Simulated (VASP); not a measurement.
# Si (space group P6_3/mmc): computed properties

The numbers are results of PBEsol GGA, VASP's PBE PAW potentials (set 64) (plane waves; VASP), not measurements.

```json
{
 "space_group": "P6_3/mmc (194)",
 "cell": "a = b = 3.8294 Å, c = 6.3223 Å, α = β = 90.00°, γ = 120.00°",
 "volume_per_atom": "20.07 Å^3/atom",
 "band gap (over mesh and band path)": "0.29 eV",
 "smallest direct gap (over mesh and band path)": "0.95 eV",
 "hill_bulk_modulus": "94.0 GPa",
 "hill_shear_modulus": "607 kbar",
 "Poisson's ratio": "0.234",
 "band_edge_character": "indirect, Γ to M",
 "density": "2.32 g/cm³",
 "C11": "186 GPa",
 "C12": "55.3 GPa",
 "C13": "37.5 GPa",
 "C33": "213 GPa",
 "C44": "47.1 GPa",
 "C66": "65.5 GPa"
}
```

Si has the hexagonal space group P6₃/mmc (No. 194), Pearson symbol hP4. Conventional cell: a = b = 3.8294 Å, c = 6.3223 Å, α = β = 90.00°, γ = 120.00°. Si on 4f is surrounded by 4 Si at 2.349–2.367 Å (tetrahedral). (Neighbours: up to the widest gap in distance over summed covalent radii, below 1.35, at either atom.)

The structure comes from a computed database's Si entry (P6_3/mmc); how it stands against other phases isn't given here. It was relaxed first. Symmetry was kept, so distortions that lower it aren't found.
